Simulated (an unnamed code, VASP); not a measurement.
# GaH3: VASP beside the unnamed code, part 2 of 2

One calculation is typed for both programs; each brings its own data sets. How far apart do they land? The cell is generated by rule, not measured, and may not be a known phase. Of the first pair: The two relaxations start from unlike cells of this crystal (the structure described is the unnamed code's start), so only their ends are compared.

VASP 6.6.1 and the unnamed code.

So far: Starting point; VASP: relaxation of cell and atoms, LDA, pair 1; the unnamed code: relaxation of cell and atoms, LDA, pair 1; Differences.

### Step 5. VASP: relaxation of cell and atoms, LDA, pair 2

Level of this step: LDA; plane waves and PAW (Ga_d, H); invented cell (VASP).

The relaxed volume is the usual yardstick between codes: in a stiff, nearly cubic crystal its relative difference is about their pressure difference at one cell divided by the bulk modulus. This pair takes another cell of the material, with 8 atoms against 4 for the pair before.

Input file INCAR:

```
SYSTEM = GaH3
PREC = Accurate
ENCUT = 500
EDIFF = 1E-07
NELM = 120
ISMEAR = 1
SIGMA = 0.15
LREAL = .FALSE.
ALGO = Normal
GGA = CA
NBANDS = 24
LORBIT = 11
LWAVE = .FALSE.
LCHARG = .FALSE.
ISIF = 3
IBRION = 2
NSW = 80
EDIFFG = -0.005
LASPH = .TRUE.
GGA_COMPAT = .FALSE.
NELMIN = 4
KPAR = 2
```

Input file POSCAR:

```
GaH3
1.0
   -2.3304300000      2.3304300000      3.4432210000
    2.3304300000     -2.3304300000      3.4432210000
    2.3304300000      2.3304300000     -3.4432210000
Ga H
2 6
Direct
    0.0000000000      0.0000000000      0.0000000000
    0.5000000000      0.5000000000      0.0000000000
    0.7500000726      0.7500000726      0.0000000000
    0.2500000726      0.2500000726      0.0000000000
    0.6719710526      0.8280289474      0.5000000000
    0.3280289474      0.1719710526      0.5000000000
    0.1719710526      0.6719710526      0.8439421051
    0.8280289474      0.3280289474      0.1560578949
```

Input file KPOINTS:

```
Automatic mesh
0
Gamma
10 10 10
0 0 0
```

The projector-augmented-wave data sets are Ga_d and H (LDA family, release 64).

Command:

```console
> mpirun -np 2 vasp_std
```

Numbers of over 12 decimals in the logs are rounded to 6 here.

The program printed:

```text
[banner, memory and clock lines left out]
running    2 mpi-ranks, on    1 nodes
[...]
LDA part: xc-table for (Slater(with rela. corr.)+CA(PZ))
 , standard interpolation
 POSCAR, INCAR and KPOINTS ok, starting setup
[...]
entering main loop
       N       E                     dE             d eps       ncg     rms          rms(c)
DAV:   1     0.180344258451E+03    0.18034E+03   -0.15292E+04  5088   0.195E+03
DAV:   2    -0.690918957328E+01   -0.18725E+03   -0.17637E+03  5272   0.417E+02
DAV:   3    -0.270987690451E+02   -0.20190E+02   -0.20061E+02  6040   0.110E+02
DAV:   4    -0.275983045345E+02   -0.49954E+00   -0.49938E+00  5368   0.193E+01
[...]
DAV:  11    -0.262975275035E+02   -0.29551E-04   -0.11416E-04  6048   0.755E-02    0.455E-03
DAV:  12    -0.262975272442E+02    0.25932E-06   -0.26022E-06  6376   0.112E-02    0.197E-03
DAV:  13    -0.262975272920E+02   -0.47774E-07   -0.49552E-07  6144   0.787E-03
   1 F= -.26297527E+02 E0= -.26297521E+02  d E =-.262975E+02
[... from here on, the cycles between the ionic steps are left out ...]
   2 F= -.26297537E+02 E0= -.26297530E+02  d E =-.100485E-04
   3 F= -.26297544E+02 E0= -.26297536E+02  d E =-.166757E-04
   4 F= -.26297553E+02 E0= -.26297546E+02  d E =-.903969E-05
   5 F= -.26297579E+02 E0= -.26297574E+02  d E =-.345525E-04
   6 F= -.26297622E+02 E0= -.26297622E+02  d E =-.783275E-04
[...]
reached required accuracy - stopping structural energy minimisation
```

From OUTCAR (step 5):

```text
  Total       -0.0003533     -0.0003533      0.0140029      0.0000000      0.0000000      0.0000000
  in kB       -0.0075709     -0.0075709      0.3000946      0.0000000      0.0000000      0.0000000
  external PRESSURE =       0.0949843 kB  Pullay stress =       0.0000000 kB

 POSITION                                       TOTAL-FORCE (eV/Angst)
 -----------------------------------------------------------------------------------
      4.65939      0.00000      0.00000         0.000000      0.000000      0.000000
      2.32970      2.32970      0.00000         0.000000      0.000000      0.000000
      2.32970      2.32970      1.72180        -0.000000     -0.000000      0.000000
      2.32970      2.32970     -1.72180         0.000000      0.000000      0.000000
      1.53099      0.79870      3.44359         0.002962     -0.002962      0.000000
      0.79870      1.53099      0.00000        -0.002962      0.002962      0.000000
      3.12840      0.79870      0.00000        -0.002962     -0.002962      0.000000
     -0.79870      1.53099      3.44359         0.002962      0.002962     -0.000000
 -----------------------------------------------------------------------------------
    total drift:                                0.000000      0.000000      0.000089

  FREE ENERGIE OF THE ION-ELECTRON SYSTEM (eV)
  ---------------------------------------------------
  free  energy   TOTEN  =       -26.2976222952 eV

  energy  without entropy=      -26.2976220463  energy(sigma->0) =      -26.29762221

[... 1 part as in an earlier step ...]

[... 3 further parts left out ...]
[key lines of the parts left out:]
E-fermi :   1.2764
```

### Step 6. The unnamed code: relaxation of cell and atoms, LDA, pair 2

The same cell, functional (in two slightly different forms), mesh and smearing now go to the unnamed code, which takes its cutoff from its data sets.

The cell is taken from a series of runs on this material, whose earlier steps may have relaxed, scaled, displaced or heated it; both programs get it as it stands.

Input file input.yaml:

```yaml
crystal:
  lattice:
    - [-2.330430018, 2.330430018, 3.443221404]
    - [2.330430018, -2.330430018, 3.443221404]
    - [2.330430018, 2.330430018, -3.443221404]
  atoms:
    - { symbol: Ga, position: [0.0, 0.0, 0.0] }
    - { symbol: Ga, position: [0.5, 0.5, 0.0] }
    - { symbol: H, position: [0.75, 0.75, 0.0] }
    - { symbol: H, position: [0.25, 0.25, 0.0] }
    - { symbol: H, position: [0.6719710768, 0.8280289232, 0.5] }
    - { symbol: H, position: [0.3280289232, 0.1719710768, 0.5] }
    - { symbol: H, position: [0.1719710768, 0.6719710768, 0.8439421535] }
    - { symbol: H, position: [0.8280289232, 0.3280289232, 0.1560578465] }
kpoints:
  mp_grid: { grid: [10, 10, 10] }
hamiltonian:
  xc: lda
scf:
  occupations: { method: methfessel_paxton, width: 0.15 }
output:
  forces: true
  stress: true
  eigenvalues: true
relax:
  adjacent_minimum: "off"
  f_tol: 0.001
  max_steps: 60
  cell: { stress_tol: 0.01 }
```

Command:

```console
> dft run input.yaml --threads 4 --pin off --max-ram 7168MiB --backend cpu --events-out ev --progress --plain --runs-dir out
```

The program printed:

```text
[...]
Crystal: 8 atoms, lattice volume = 74.799 Å³
Basis set: ecut = 420 eV, 1459 PW (Γ)
Bands: 24, of which v1, the nominal top of the filled ones, is band 16 counted from 1 (15 counted from 0)
Symmetry: 16 space group operations
[...]
k-points: 102 of 1000
[...]
atoms:
    - { symbol: Ga, position: [0.0, 0.0, 0.0] }
    - { symbol: Ga, position: [0.5, 0.5, 0.0] }
    - { symbol: H, position: [0.75, 0.75, 0.0] }
    - { symbol: H, position: [0.25, 0.25, 0.0] }
    - { symbol: H, position: [0.671971076775, 0.828028923225, 0.5] }
    - { symbol: H, position: [0.328028923225, 0.171971076775, 0.5] }
    - { symbol: H, position: [0.171971076775, 0.671971076775, 0.84394215355] }
    - { symbol: H, position: [0.828028923225, 0.328028923225, 0.156058] }
[key lines of the parts left out:]
SCF converged after 7 iterations
Free energy (F): -7505.806195 eV
Fermi energy:    3.505865 eV
P = ⅓ Tr σ = -0.0010 GPa (-0.010 kbar)
```

Run time: 5.3 s. Hardware: 4 threads of Arm Neoverse V2, shared host; peak memory 0.46 GiB.

### Step 7. Comparison

Both answers:

```
                                         quantity  unnamed  VASP  difference
                                      volume (Å³)   74.80  74.76     +0.05 %
edge a after relaxation, in the typed setting (Å)   4.766  4.766     +0.01 %
```

### Step 8. VASP: relaxation of cell and atoms, LDA, pair 3

The relaxed volume is the usual yardstick between codes: in a stiff, nearly cubic crystal its relative difference is about their pressure difference at one cell divided by the bulk modulus.

INCAR is that of step 5.

Input file POSCAR:

```
GaH3
1.0
    4.6442930000      0.0000000000      0.0000000000
    0.0000000000      4.6442930000      0.0000000000
    0.0000000000      0.0000000000      3.4410730000
Ga H
2 6
Direct
    0.0000000000      0.0000000000      0.0000000000
    0.4999998923      0.4999998923      0.0000000000
    0.0000000000      0.0000000000      0.4999998547
    0.4999998923      0.4999998923      0.4999998547
    0.1674715613      0.3325283310      0.0000000000
    0.8325284387      0.6674716690      0.0000000000
    0.3325283310      0.8325284387      0.0000000000
    0.6674716690      0.1674715613      0.0000000000
```

Input file KPOINTS:

```
Automatic mesh
0
Gamma
8 8 10
0 0 0
```

Command:

```console
> mpirun -np 2 vasp_std
```

The program printed:

```text
[... set-up lines as in an earlier step ...]
 entering main loop
       N       E                     dE             d eps       ncg     rms          rms(c)
DAV:   1     0.180655924117E+03    0.18066E+03   -0.15267E+04  4536   0.194E+03
DAV:   2    -0.665441361144E+01   -0.18731E+03   -0.17652E+03  4720   0.421E+02
DAV:   3    -0.270799078134E+02   -0.20425E+02   -0.20304E+02  5256   0.110E+02
DAV:   4    -0.276023228476E+02   -0.52242E+00   -0.52225E+00  4736   0.196E+01
[...]
DAV:  12    -0.263013942851E+02   -0.17889E-05   -0.20186E-05  6384   0.372E-02    0.434E-03
DAV:  13    -0.263013938882E+02    0.39687E-06   -0.28216E-06  5296   0.217E-02    0.615E-04
DAV:  14    -0.263013938929E+02   -0.46339E-08   -0.20803E-07  4424   0.354E-03
   1 F= -.26301394E+02 E0= -.26301220E+02  d E =-.263014E+02
[...]
2 F= -.26301418E+02 E0= -.26301245E+02  d E =-.244366E-04
[...]
3 F= -.26301483E+02 E0= -.26301311E+02  d E =-.895316E-04
[...]
4 F= -.26301576E+02 E0= -.26301404E+02  d E =-.182273E-03
[...]
reached required accuracy - stopping structural energy minimisation
```

OUTCAR, selected parts (step 8):

```text
  Total       -0.0292030     -0.0292030      0.0149703      0.0000000      0.0000000     -0.0000000
  in kB       -0.6308282     -0.6308282      0.3233800      0.0000000      0.0000000     -0.0000000
  external PRESSURE =      -0.3127588 kB  Pullay stress =       0.0000000 kB

 POSITION                                       TOTAL-FORCE (eV/Angst)
 -----------------------------------------------------------------------------------
      0.00000      0.00000     -0.00000        -0.000000      0.000000      0.000000
      2.32142      2.32142      0.00000        -0.000000      0.000000      0.000000
      0.00000      0.00000      1.72040         0.000000     -0.000000      0.000000
      2.32142      2.32142      1.72040         0.000000     -0.000000      0.000000
      0.77366      1.54776      0.00000        -0.002892      0.002892     -0.000000
      3.86918      3.09508      0.00000         0.002892     -0.002892      0.000000
      1.54776      3.86918      0.00000         0.002892      0.002892      0.000000
      3.09508      0.77366      0.00000        -0.002892     -0.002892     -0.000000
 -----------------------------------------------------------------------------------
    total drift:                                0.000216      0.000216     -0.000089

  FREE ENERGIE OF THE ION-ELECTRON SYSTEM (eV)
  ---------------------------------------------------
  free  energy   TOTEN  =       -26.3015761664 eV

  energy  without entropy=      -26.3010583760  energy(sigma->0) =      -26.30140357

[... 1 part as in an earlier step ...]

[... 3 further parts left out ...]
[key lines of the parts left out:]
E-fermi :   1.3610
```

### Step 9. The unnamed code: relaxation of cell and atoms, LDA, pair 3

The same cell, functional (in two slightly different forms), mesh and smearing now go to the unnamed code, which takes its cutoff from its data sets.

The cell is taken from a series of runs on this material, whose earlier steps may have relaxed, scaled, displaced or heated it; both programs get it as it stands.

input.yaml, the sections that differ from step 6:

```yaml
crystal:
  lattice:
    - [4.6442928241, 0.0, 0.0]
    - [0.0, 4.6442928241, 0.0]
    - [0.0, 0.0, 3.4410725499]
  atoms:
    - { symbol: Ga, position: [0.0, 0.0, 0.0] }
    - { symbol: Ga, position: [0.5, 0.5, 0.0] }
    - { symbol: H, position: [0.0, 0.0, 0.5] }
    - { symbol: H, position: [0.5, 0.5, 0.5] }
    - { symbol: H, position: [0.167471587, 0.332528413, 0.0] }
    - { symbol: H, position: [0.832528413, 0.667471587, 0.0] }
    - { symbol: H, position: [0.332528413, 0.832528413, 0.0] }
    - { symbol: H, position: [0.667471587, 0.167471587, 0.0] }
kpoints:
  mp_grid: { grid: [8, 8, 10] }
# hamiltonian, scf, output, relax: as in step 6
```

Command:

```console
> dft run input.yaml --threads 4 --pin off --max-ram 7168MiB --backend cpu --events-out ev --progress --plain --runs-dir out
```

The program printed:

```text
[...]
Crystal: 8 atoms, lattice volume = 74.222 Å³
Basis set: ecut = 420 eV, 1451 PW (Γ)
Bands: 24, of which v1, the nominal top of the filled ones, is band 16 counted from 1 (15 counted from 0)
Symmetry: 16 space group operations
[...]
k-points: 90 of 640
[...]
- [0, 4.642199, 0.0]
    - [0.0, 0.0, 3.441339]
  atoms:
    - { symbol: Ga, position: [0, 0, 0.0] }
    - { symbol: Ga, position: [0.500000, 0.500000, 0.0] }
    - { symbol: H, position: [0, 0, 0.500000] }
    - { symbol: H, position: [0.500000, 0.500000, 0.500000] }
    - { symbol: H, position: [0.166914, 0.333086, 0.0] }
    - { symbol: H, position: [0.833086, 0.666914, 0.0] }
    - { symbol: H, position: [0.333086, 0.833086, 0.0] }
    - { symbol: H, position: [0.666914, 0.166914, 0.0] }
[key lines of the parts left out:]
SCF converged after 5 iterations
Free energy (F): -7505.809891 eV
Fermi energy:    3.612529 eV
P = ⅓ Tr σ = -0.0018 GPa (-0.018 kbar)
```

Elapsed: 7.8 s, on 4 threads of Arm Neoverse V2, shared host; peak memory 0.45 GiB.

### Step 10. Differences

Compared:

```
                                         quantity  unnamed  VASP  difference
                                      volume (Å³)   74.16  74.17     -0.01 %
edge a after relaxation, in the typed setting (Å)   4.642  4.643     -0.01 %
edge c after relaxation, in the typed setting (Å)   3.441  3.441     +0.01 %
```

### Step 11. Summary of results

```
difference in volume (relaxation of cell and atoms, LDA, pair 1)                                        : 0.094 %
difference in volume (relaxation of cell and atoms, LDA, pair 2)                                        : 0.052 %
difference in edge c after relaxation, in the typed setting (relaxation of cell and atoms, LDA, pair 3) : 0.015 %
```

What this shows: The difference in volume is 0.094 % (relaxation of cell and atoms, LDA, pair 1), within the 1.2 % picked in this series as the mark of a large difference, as far as the stopping tolerances let one tell. 5 further pairs of this series are not shown here. Such differences can come from data sets, numerical settings and the points named under the comparisons, not from the functional's error against experiment.

[Lines on the potential files, build, host, timing and source positions are cut from VASP's logs without a mark.]

[Logs are printed without paths, hosts, clocks, repeated set-up lines and the standing remarks that a program may print on its own settings, such as how far it seeks lower states.]

[Hosts, paths, dates, database ids (printed as entryN), source tags and the programs' standing remarks are cut or masked in the printed files.]

[VASP runs that did not converge can be left out without a line of their own.]
